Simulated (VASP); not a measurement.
Input:

```xyz
6
Lattice="2.8749 0.0000 0.0000 -0.9583 2.7105 0.0000 0.0000 0.0000 29.1732" Properties=species:S:1:pos:R:3 pbc="T T T"
Ta     1.9166     0.6776     8.8197
Ta     0.0000     2.0328    11.0540
Ta     1.9166     0.6776    13.4135
Ta     0.0000     2.0328    15.7598
Ta     1.9166     0.6776    18.1192
Ta     0.0000     2.0328    20.3535
```

Computed with PBE GGA, VASP's PBE PAW potentials (set 64) (plane waves; VASP 6.6.1). Run with PREC = Normal, 400 eV cut-off, 10×10×1 Γ-centred mesh, first-order Methfessel-Paxton smearing of 0.10 eV, potentials Ta_pv.

Unless said otherwise, spin-orbit coupling is left out, though it shifts the bands of the heavy elements here.

**Question.** Estimate the energy per atom (σ→0), band gap (on the k-mesh) with the smallest direct gap where there is one.

**Answer.** 
```json
{
  "band gap (on the k-mesh)": "none (metal, semimetal or under 0.01 eV)",
  "energy per atom (σ→0)": "-11.430 eV/atom"
}
```

The cell is a thin slab with vacuum, built from Ta (bcc): (110) face.
